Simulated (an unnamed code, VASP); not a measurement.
**Cross-check of SiSe2 between VASP and the unnamed code**

Wanted: the spread between two codes on one cell, functional and k mesh. The cell is taken from a series of runs on this material, whose earlier steps may have relaxed, scaled, displaced or heated it; both programs get it as it stands.

Method: plane waves, with VASP 6.6.1 beside it; PBE, in the unnamed code.

## Step 1: The starting structure

The cell holds 3 atoms: 1 Si and 2 Se. Cell: a = 3.436 Å, b = 3.436 Å, c = 30.460 Å, α = 90.0°, β = 90.0°, γ = 120.0°. Vacuum lies along c.

## Step 2: VASP: zone-centre phonons, PBE

Second derivatives magnify differences that forces hide, and they need a tight electronic threshold.

Lines of VASP's logs that name or quote its potential files are left out.

Contents of INCAR:

```
SYSTEM = SiSe2
PREC = Accurate
ENCUT = 500
EDIFF = 1E-08
NELM = 120
ISMEAR = 1
SIGMA = 0.2
LREAL = .FALSE.
ALGO = Normal
GGA = PE
NBANDS = 14
LORBIT = 11
LWAVE = .FALSE.
LCHARG = .FALSE.
ISIF = 2
IBRION = 8
LASPH = .TRUE.
GGA_COMPAT = .FALSE.
NELMDL = -8
KPAR = 2
```

Contents of POSCAR:

```
SiSe2
1.0
    3.4359137026      0.0000000000      0.0000000000
   -1.7179568513      2.9755885516      0.0000000000
    0.0000000000      0.0000000000     30.4600000000
Si Se
1 2
Direct
    0.3333333333      0.6666666667      0.3282994091
    0.6666666666      0.3333333334      0.3806015592
    0.6666666666      0.3333333334      0.2759972590
```

Contents of KPOINTS:

```
Automatic mesh
0
Gamma
15 15 1
0 0 0
```

PAW data sets: Si and Se (PBE family, release 64).

Command:

```console
$ mpirun -np 2 vasp_std
```

Numbers of over 12 decimals in the logs are rounded to 6 here.

Log:

```text
[banner, memory and clock lines left out]
running    2 mpi-ranks, on    1 nodes
 distrk:  each k-point on    1 cores,    2 groups
 distr:  one band on    1 cores,    1 groups

 POSCAR found type information on POSCAR SiSe
 POSCAR found :  2 types and       3 ions
 LDA part: xc-table for (Slater+PW92), standard interpolation
 POSCAR, INCAR and KPOINTS ok, starting setup
 FFT: planning ... GRIDC
 FFT: planning ... GRID_SOFT
 FFT: planning ... GRID
 WAVECAR not read
 entering main loop
       N       E                     dE             d eps       ncg     rms          rms(c)
DAV:   1     0.120365149977E+03    0.12037E+03   -0.45171E+03   756   0.752E+02
DAV:   2     0.241498875018E+01   -0.11795E+03   -0.10958E+03  1260   0.134E+02
DAV:   3    -0.119554135611E+02   -0.14370E+02   -0.14001E+02  1062   0.601E+01
DAV:   4    -0.123564965165E+02   -0.40108E+00   -0.39818E+00   986   0.117E+01
DAV:   5    -0.123651255859E+02   -0.86291E-02   -0.86229E-02  1026   0.174E+00
DAV:   6    -0.123653712109E+02   -0.24562E-03   -0.24561E-03  1032   0.313E-01
DAV:   7    -0.123653805698E+02   -0.93589E-05   -0.93588E-05  1074   0.572E-02
DAV:   8    -0.123653810571E+02   -0.48725E-06   -0.48689E-06  1108   0.120E-02    0.554E+00
DAV:   9    -0.122325068738E+02    0.13287E+00   -0.13769E-01   918   0.205E+00    0.325E+00
DAV:  10    -0.122031163045E+02    0.29391E-01   -0.12066E-01   990   0.198E+00    0.392E-01
DAV:  11    -0.122028540949E+02    0.26221E-03   -0.10717E-02   948   0.623E-01    0.283E-01
DAV:  12    -0.122027570959E+02    0.96999E-04   -0.72860E-04  1086   0.175E-01    0.112E-01
DAV:  13    -0.122027752855E+02   -0.18190E-04   -0.19036E-04  1086   0.839E-02    0.383E-02
DAV:  14    -0.122028049027E+02   -0.29617E-04   -0.63537E-05  1020   0.459E-02    0.171E-02
[...]
DAV:  22    -0.122029898105E+02   -0.20985E-05   -0.33676E-08   936   0.622E-04    0.190E-04
DAV:  23    -0.122029902428E+02   -0.43226E-06   -0.46946E-09   884   0.242E-04    0.162E-04
DAV:  24    -0.122029908962E+02   -0.65342E-06   -0.54675E-09   840   0.247E-04    0.674E-05
DAV:  25    -0.122029910613E+02   -0.16512E-06    0.24457E-10   750   0.102E-04    0.889E-05
DAV:  26    -0.122029911927E+02   -0.13136E-06    0.83308E-11   726   0.947E-05    0.147E-05
DAV:  27    -0.122029912037E+02   -0.11041E-07    0.10432E-09   756   0.379E-05    0.609E-06
DAV:  28    -0.122029912141E+02   -0.10338E-07    0.11020E-09   630   0.257E-05    0.833E-06
DAV:  29    -0.122029912150E+02   -0.98544E-09    0.11473E-09   702   0.116E-05
   1 F= -.12202991E+02 E0= -.12202153E+02  d E =-.251588E-02
 Linear response reoptimize wavefunctions to high precision
DAV:   1    -0.122029912156E+02   -0.59617E-09    0.11543E-09   738   0.645E-06
DAV:   2    -0.122029912157E+02   -0.28649E-10    0.11648E-09   594   0.297E-06
DAV:   3    -0.122029912157E+02   -0.31378E-10    0.11675E-09   570   0.135E-06
 Linear response DOF=           4
 Linear response progress:
  Degree of freedom:   1/  4
       N       E                     dE             d eps       ncg     rms          rms(c)
RMM:   1    -0.159728870607E-01   -0.15973E-01    0.49924E-03  7467   0.798E-01
RMM:   2    -0.143421622417E-01    0.16307E-02   -0.10025E-03  5147   0.191E-01    0.691E-02
RMM:   3    -0.143159378106E-01    0.26224E-04   -0.37308E-05  5080   0.377E-02    0.407E-02
RMM:   4    -0.143043656917E-01    0.11572E-04   -0.20439E-05  5091   0.304E-02    0.437E-03
RMM:   5    -0.142847484051E-01    0.19617E-04   -0.76534E-07  5465   0.577E-03    0.167E-03
RMM:   6    -0.142756167519E-01    0.91317E-05   -0.12556E-07  5581   0.203E-03    0.562E-04
RMM:   7    -0.142762971552E-01   -0.68040E-06   -0.19374E-08  5524   0.725E-04    0.887E-05
RMM:   8    -0.142761685186E-01    0.12864E-06   -0.62767E-09  5788   0.132E-04    0.308E-05
RMM:   9    -0.142762919341E-01   -0.12342E-06   -0.63808E-09  5646   0.618E-05    0.611E-06
RMM:  10    -0.142762673105E-01    0.24624E-07   -0.81851E-09  5919   0.126E-05    0.348E-06
RMM:  11    -0.142762684660E-01   -0.11555E-08   -0.29542E-09  5553   0.897E-06    0.736E-07
 first order change of Fermi-energy  -0.48154E-04
 force on displaced ion       1 direction 1 :  -3.614  -0.001   0.000
 Linear response progress:
  Degree of freedom:   2/  4
       N       E                     dE             d eps       ncg     rms          rms(c)
RMM:   1    -0.342545173558E-01   -0.34255E-01    0.77440E-02  1927   0.105E+00
RMM:   2    -0.328942638349E-01    0.13603E-02   -0.21609E-03  1253   0.311E-01    0.121E-01
RMM:   3    -0.325184104901E-01    0.37585E-03   -0.39300E-04  1363   0.787E-02    0.798E-02
RMM:   4    -0.323434543095E-01    0.17496E-03   -0.95721E-05  1275   0.478E-02    0.426E-02
RMM:   5    -0.322665876691E-01    0.76867E-04   -0.33227E-05  1336   0.362E-02    0.880E-03
RMM:   6    -0.322852492960E-01   -0.18662E-04   -0.63861E-07  1335   0.749E-03    0.395E-03
RMM:   7    -0.323020175937E-01   -0.16768E-04   -0.19845E-06  1332   0.402E-03    0.518E-04
RMM:   8    -0.323013816600E-01    0.63593E-06   -0.33098E-07  1366   0.990E-04    0.338E-04
RMM:   9    -0.323010142910E-01    0.36737E-06   -0.91225E-08  1396   0.747E-04    0.932E-05
RMM:  10    -0.323011763001E-01   -0.16201E-06   -0.23186E-08  1368   0.288E-04    0.621E-05
RMM:  11    -0.323012036436E-01   -0.27343E-07   -0.13078E-08  1418   0.326E-04    0.340E-05
RMM:  12    -0.323010906043E-01    0.11304E-06    0.59365E-08  1438   0.112E-04    0.126E-05
RMM:  13    -0.323011178810E-01   -0.27277E-07    0.41466E-08  1435   0.595E-05    0.143E-05
RMM:  14    -0.323011015442E-01    0.16337E-07    0.33025E-08  1423   0.336E-05    0.132E-05
RMM:  15    -0.323011051904E-01   -0.36461E-08    0.96255E-09  1415   0.130E-05    0.630E-06
 first order change of Fermi-energy   0.31373E-05
 force on displaced ion       1 direction 3 :   0.000   0.000 -11.101
 Linear response progress:
  Degree of freedom:   3/  4
       N       E                     dE             d eps       ncg     rms          rms(c)
RMM:   1    -0.735098195182E-01   -0.73510E-01    0.49843E-02  7431   0.157E+00
RMM:   2    -0.736045131201E-01   -0.94694E-04   -0.24736E-03  5047   0.296E-01    0.975E-02
RMM:   3    -0.738726614223E-01   -0.26815E-03   -0.11925E-04  5204   0.620E-02    0.542E-02
RMM:   4    -0.743153081889E-01   -0.44265E-03   -0.62600E-05  5224   0.444E-02    0.703E-03
RMM:   5    -0.742984637980E-01    0.16844E-04   -0.26668E-06  5518   0.947E-03    0.242E-03
RMM:   6    -0.742977412695E-01    0.72253E-06   -0.89653E-08  5742   0.189E-03    0.112E-03
RMM:   7    -0.743058089378E-01   -0.80677E-05   -0.30684E-08  5329   0.917E-04    0.232E-04
RMM:   8    -0.743075505925E-01   -0.17417E-05   -0.29791E-08  5796   0.304E-04    0.544E-05
RMM:   9    -0.743073998104E-01    0.15078E-06   -0.17449E-08  5766   0.924E-05    0.192E-05
RMM:  10    -0.743074342896E-01   -0.34479E-07   -0.44611E-10  5837   0.352E-05    0.842E-06
RMM:  11    -0.743075394760E-01   -0.10519E-06   -0.11750E-09  5909   0.123E-05    0.376E-06
RMM:  12    -0.743075510126E-01   -0.11537E-07    0.73594E-09  5393   0.809E-06    0.559E-07
RMM:  13    -0.743075517891E-01   -0.77657E-09    0.32099E-09  4591   0.180E-06    0.253E-07
 first order change of Fermi-energy   0.98206E-06
 force on displaced ion       2 direction 1 :   0.748   0.000  -0.000
 Linear response progress:
  Degree of freedom:   4/  4
       N       E                     dE             d eps       ncg     rms          rms(c)
RMM:   1    -0.126006568373E+00   -0.12601E+00    0.60583E-02  1664   0.159E+00
RMM:   2    -0.123744453820E+00    0.22621E-02   -0.32309E-03  1239   0.336E-01    0.112E-01
RMM:   3    -0.123579519001E+00    0.16493E-03   -0.22438E-04  1348   0.776E-02    0.615E-02
RMM:   4    -0.123531835944E+00    0.47683E-04   -0.73363E-05  1306   0.388E-02    0.351E-02
RMM:   5    -0.123548379835E+00   -0.16544E-04   -0.19251E-05  1352   0.237E-02    0.751E-03
RMM:   6    -0.123565825605E+00   -0.17446E-04   -0.73404E-07  1352   0.457E-03    0.225E-03
RMM:   7    -0.123570439307E+00   -0.46137E-05   -0.26734E-07  1355   0.223E-03    0.682E-04
RMM:   8    -0.123571585241E+00   -0.11459E-05   -0.82992E-08  1360   0.918E-04    0.351E-04
RMM:   9    -0.123574746390E+00   -0.31611E-05   -0.10534E-07  1390   0.920E-04    0.190E-04
RMM:  10    -0.123578158046E+00   -0.34117E-05   -0.13120E-07  1384   0.842E-04    0.884E-05
RMM:  11    -0.123578744305E+00   -0.58626E-06   -0.41768E-08  1460   0.352E-04    0.561E-05
RMM:  12    -0.123578837576E+00   -0.93271E-07   -0.62766E-08  1461   0.256E-04    0.267E-05
RMM:  13    -0.123578947089E+00   -0.10951E-06   -0.15650E-07  1450   0.142E-04    0.137E-05
RMM:  14    -0.123578998209E+00   -0.51120E-07   -0.10406E-07  1469   0.890E-05    0.831E-06
RMM:  15    -0.123579032590E+00   -0.34382E-07   -0.14284E-07  1479   0.657E-05    0.395E-06
RMM:  16    -0.123579056574E+00   -0.23984E-07   -0.10097E-07  1434   0.249E-05    0.329E-06
RMM:  17    -0.123579062299E+00   -0.57252E-08   -0.30793E-08  1347   0.162E-05    0.133E-06
 first order change of Fermi-energy   0.21353E-01
 force on displaced ion       2 direction 3 :  -0.000   0.000  -9.584
 Linear response finished
```

Hardware: 2 MPI ranks of Intel Xeon 6975P-C (Granite Rapids), shared host.

OUTCAR, selected parts (step 2):

```text
ion  position               nearest neighbor table
   1  0.333  0.667  0.328-   3 2.54   2 2.54   3 2.54   2 2.54   3 2.54   2 2.54
   2  0.667  0.333  0.381-   1 2.54   1 2.54   1 2.54
   3  0.667  0.333  0.276-   1 2.54   1 2.54   1 2.54

  LATTYP: Found a hexagonal cell.
 ALAT       =     3.4359137026
 C/A-ratio  =     8.8651819098

 Subroutine GETGRP returns: Found 12 space group operations
 (whereof  6 operations were pure point group operations)

The static configuration has the point symmetry C_3v.
 The point group associated with its full space group is D_3h.

 Found     27 irreducible k-points:

   k-points           NKPTS =     27   k-points in BZ     NKDIM =     27   number of bands    NBANDS=     14

   dimension x,y,z NGX =    28 NGY =   28 NGZ =  224
   dimension x,y,z NGXF=    56 NGYF=   56 NGZF=  448

   ENCUT  =  500.0 eV  36.75 Ry    6.06 a.u.   6.26  6.26 55.54*2*pi/ulx,y,z

   NELECT =      16.0000    total number of electrons

 k-points in reciprocal lattice and weights: Automatic mesh
   0.00000000  0.00000000  0.00000000       0.004
   0.06666667 -0.00000000  0.00000000       0.027
   0.13333333  0.00000000  0.00000000       0.027
   0.20000000 -0.00000000  0.00000000       0.027
   0.26666667  0.00000000  0.00000000       0.027
   0.33333333 -0.00000000  0.00000000       0.027
   0.40000000 -0.00000000  0.00000000       0.027
   0.46666667  0.00000000  0.00000000       0.027
   0.06666667  0.06666667  0.00000000       0.027
[...]
0.33333333  0.26666667  0.00000000       0.053
   0.33333333  0.33333333  0.00000000       0.009

 average (electrostatic) potential at core
       1 -93.8505       2 -61.5045       3 -61.5045

  Total        0.0291115      0.0291115      0.0604785      0.0000000      0.0000000     -0.0000000
  in kB        0.1497718      0.1497718      0.3111474      0.0000000      0.0000000     -0.0000000
  external PRESSURE =       0.2035637 kB  Pullay stress =       0.0000000 kB

  energy-cutoff  :      500.00
  volume of cell :      311.42
      direct lattice vectors                 reciprocal lattice vectors
     3.435913703  0.000000000  0.000000000     0.291043398  0.168033984  0.000000000
    -1.717956851  2.975588552  0.000000000     0.000000000  0.336067969  0.000000000
     0.000000000  0.000000000 30.460000000     0.000000000  0.000000000  0.032829941

 POSITION                                       TOTAL-FORCE (eV/Angst)
 -----------------------------------------------------------------------------------
     -0.00000      1.98373     10.00000         0.000000      0.000000      0.000000
      1.71796      0.99186     11.59312        -0.000000     -0.000000      0.020481
      1.71796      0.99186      8.40688        -0.000000     -0.000000     -0.020481
 -----------------------------------------------------------------------------------
    total drift:                                0.000000     -0.000000     -0.000002

 Eigenvectors and eigenvalues of the dynamical matrix
 ----------------------------------------------------

   1 f  =   10.666604 THz    67.020249 2PiTHz  355.799610 cm-1    44.113510 meV
             X         Y         Z           dx          dy          dz
     -0.000000  1.983726 10.000000     0.000000    0.000000    0.921432
      1.717957  0.991863 11.593123    -0.000000   -0.000000   -0.274739
      1.717957  0.991863  8.406877    -0.000000   -0.000000   -0.274739

   2 f  =    6.492745 THz    40.795117 2PiTHz  216.574647 cm-1    26.851822 meV
             X         Y         Z           dx          dy          dz
     -0.000000  1.983726 10.000000     0.000000    0.000000    0.000000
      1.717957  0.991863 11.593123    -0.000000   -0.000000   -0.707107
      1.717957  0.991863  8.406877    -0.000000   -0.000000    0.707107

   3 f  =    6.086668 THz    38.243666 2PiTHz  203.029406 cm-1    25.172427 meV
             X         Y         Z           dx          dy          dz
     -0.000000  1.983726 10.000000    -0.921348   -0.000001    0.000000
      1.717957  0.991863 11.593123     0.274880    0.000000   -0.000000
      1.717957  0.991863  8.406877     0.274880    0.000000    0.000000

   4 f  =    6.086668 THz    38.243666 2PiTHz  203.029406 cm-1    25.172427 meV
             X         Y         Z           dx          dy          dz
     -0.000000  1.983726 10.000000    -0.000001    0.921348    0.000000
      1.717957  0.991863 11.593123     0.000000   -0.274880    0.000000
      1.717957  0.991863  8.406877     0.000000   -0.274880    0.000000

   5 f/i=    0.000406 THz     0.002549 2PiTHz    0.013533 cm-1     0.001678 meV
             X         Y         Z           dx          dy          dz
     -0.000000  1.983726 10.000000    -0.000000    0.000000   -0.388540
      1.717957  0.991863 11.593123    -0.000000    0.000000   -0.651551
      1.717957  0.991863  8.406877    -0.000000    0.000000   -0.651551

   6 f/i=    0.001082 THz     0.006797 2PiTHz    0.036083 cm-1     0.004474 meV
             X         Y         Z           dx          dy          dz
     -0.000000  1.983726 10.000000    -0.186242    0.341221    0.000000
      1.717957  0.991863 11.593123    -0.312125    0.571856    0.000000
      1.717957  0.991863  8.406877    -0.312125    0.571856    0.000000

   7 f/i=    0.001082 THz     0.006797 2PiTHz    0.036083 cm-1     0.004474 meV
             X         Y         Z           dx          dy          dz
     -0.000000  1.983726 10.000000    -0.341221   -0.186242   -0.000000
      1.717957  0.991863 11.593123    -0.571856   -0.312125   -0.000000
      1.717957  0.991863  8.406877    -0.571856   -0.312125   -0.000000

   8 f/i=    3.198219 THz    20.095000 2PiTHz  106.681090 cm-1    13.226763 meV
             X         Y         Z           dx          dy          dz
     -0.000000  1.983726 10.000000    -0.000000   -0.000000    0.000000
      1.717957  0.991863 11.593123     0.000001   -0.707107    0.000000
      1.717957  0.991863  8.406877    -0.000001    0.707107    0.000000

   9 f/i=    3.198219 THz    20.095000 2PiTHz  106.681090 cm-1    13.226763 meV
             X         Y         Z           dx          dy          dz
     -0.000000  1.983726 10.000000     0.000000    0.000000   -0.000000
      1.717957  0.991863 11.593123     0.707107    0.000001    0.000000
      1.717957  0.991863  8.406877    -0.707107   -0.000001    0.000000

 ELASTIC MODULI CONTR FROM IONIC RELAXATION (kBar)
 Direction    XX          YY          ZZ          XY          YZ          ZX
 --------------------------------------------------------------------------------
 XX          -6.1651     -5.8151    -46.1261     -0.0000      0.0000     -0.0000
 YY          -5.8151     -6.1651    -46.1261      0.0000     -0.0000     -0.0000
 ZZ         -46.1261    -46.1261   -355.1895      0.0000      0.0000     -0.0000
 XY          -0.0000      0.0000      0.0000     -0.1750      0.0000      0.0000
 YZ           0.0000     -0.0000      0.0000      0.0000      0.0000      0.0000
 ZX          -0.0000     -0.0000     -0.0000      0.0000     -0.0000      0.0000
 --------------------------------------------------------------------------------
```

(Continued in part 2 of 2.)

[Lines on the potential files, build, host, timing and source positions are cut from VASP's logs without a mark.]

[Logs are printed without paths, hosts, clocks, repeated set-up lines and the standing remarks that a program may print on its own settings, such as how far it seeks lower states.]

[Hosts, paths, dates, database ids (printed as entryN), source tags and the programs' standing remarks are cut or masked in the printed files.]

[VASP runs that did not converge can be left out without a line of their own.]
